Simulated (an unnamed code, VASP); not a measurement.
## Two plane-wave programs on LuAs

```
CELL_PARAMETERS angstrom
3.85549 0.00000 0.00000
0.00000 3.85549 0.00000
0.00000 0.00000 28.00000
ATOMIC_POSITIONS crystal
Lu 0.00000 0.00000 0.49999
As 0.50000 0.50000 0.50001
```

The cell was built by a generator and needn't be a form met in nature.

Alike in both runs: functional PBE; dispersion D3(BJ); k mesh 12 × 12 × 1; occupations gaussian, width 0.1 eV; no spin polarisation.

The unnamed code relaxed the structure, and its values are those at the end. VASP's run is a single point on that final structure, the one shown.

|  | VASP | unnamed code |
| --- | --- | --- |
| version | VASP 6.6.1 | unnamed code |
| potentials or method | VASP PAW PBE potentials, release 64 (Lu, As) | scalar-relativistic, plane waves, PAW |
| plane-wave cutoff (eV) | 520 | 420 |
| valence electrons in the cell | 30 | 40 |

```tsv
	VASP	unnamed code	unnamed code less VASP
gap on the k mesh at the Fermi level (eV)	none	none	-
work function, face that differs most (eV)	3.22	3.23	+0.010
```

A gap of «none» marks a metal or a gap that the smearing closes. The two sets of potentials don't hold the same shells in valence.

The runs have no spin-orbit coupling, so splittings on Lu are missing.

Time and hardware:

- unnamed code: 6.1 s of wall time on 8 threads of an Intel Xeon 6975P-C (Granite Rapids), started by `dft run input.yaml --threads 8 --pin off --max-ram 14336MiB --backend cpu --events-out ev --progress --plain --runs-dir out`.

Each run was timed once on a host shared with other jobs, which can slow it. The unnamed code's time covers its whole relaxation, of 2 steps. The unnamed code was a development build.
